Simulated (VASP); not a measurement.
Data:

```xyz
2
Lattice="2.8673 0.0000 0.0000 0.0000 2.8673 0.0000 0.0000 0.0000 2.8673" Properties=species:S:1:pos:R:3 pbc="T T T"
Al     1.4336     1.4336     1.4336
Fe     0.0000    -0.0250     0.0000
```

Level of theory: PBE GGA, VASP's PBE PAW potentials (set 64) (plane waves; VASP). Numerical set-up: 480 eV cut-off, 12×12×12 Γ-centred mesh, first-order Methfessel-Paxton smearing of 0.10 eV, potentials Al Fe.

Which forces act on the atoms, in eV/Å?

```tsv
atom	Fx	Fy	Fz
Al1	0.000	-0.205	0.000
Fe2	0.000	0.205	0.000
```

Give the stress tensor in GPa (positive for a compressed cell).

```
0.22  0.00  0.00
0.00  0.17  0.00
0.00  0.00  0.22
```
The pressure is its mean diagonal, 0.20 GPa.

The compound is FeAl in the CsCl type structure. This cell was strained or had an atom moved on purpose. The run is not spin-polarised, so no magnetic state was tried. The electron count is odd and the run is not spin-polarised, which forces a metal.
